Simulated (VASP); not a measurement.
Input:

```xyz
3
Lattice="1.8356 -3.1794 0.0000 1.8356 3.1794 0.0000 0.0000 0.0000 6.1527" Properties=species:S:1:pos:R:3 pbc="T T T"
Sn     0.0000     0.0000     0.0000
S      1.8356     1.0598     1.4577
S      1.8356    -1.0598     4.6950
```

Method: SCAN meta-GGA, VASP's PBE PAW potentials (set 64) (plane waves; VASP). Numerical set-up: 520 eV cut-off, 8×8×4 Γ-centred mesh, tetrahedra with Blöchl corrections, potentials Sn_d S.

The path is coarsely sampled, so an indirect gap can come out somewhat too large. Unless said otherwise, spin-orbit coupling is left out, though it shifts the bands of the heavy elements here.

Q: Tabulate the total density of states (states/eV per cell) against energy (eV; zero at the valence-band maximum or, without a gap, the Fermi level).

A: 
(E (eV), DOS (states/eV)): (-9.97, 0.00); (-9.61, 0.00); (-9.13, 0.00); (-8.77, 0.00); (-8.41, 0.00); (-8.05, 0.00); (-7.57, 0.00); (-7.21, 0.00); (-6.85, 2.41); (-6.38, 0.85); (-6.02, 0.67); (-5.66, 0.60); (-5.30, 0.89); (-4.82, 0.25); (-4.46, 0.39); (-4.10, 2.21); (-3.62, 1.02); (-3.26, 1.21); (-2.90, 1.97); (-2.54, 2.42); (-2.06, 2.54); (-1.71, 1.59); (-1.35, 0.97); (-0.99, 2.47); (-0.51, 3.22); (-0.15, 4.36); (0.21, 0.00); (0.69, 0.00); (1.05, 0.00); (1.41, 0.00); (1.77, 0.00); (2.25, 0.81); (2.61, 1.37); (2.96, 2.53); (3.44, 0.29); (3.80, 0.00); (4.16, 0.00); (4.52, 0.09); (5.00, 0.28); (5.36, 1.16)
Within 2 eV below the valence-band maximum the largest weight inside VASP's projection spheres is S p.

The compound is SnS2 in the 1T layered structure. It was relaxed first, which changed the volume by +6 %.
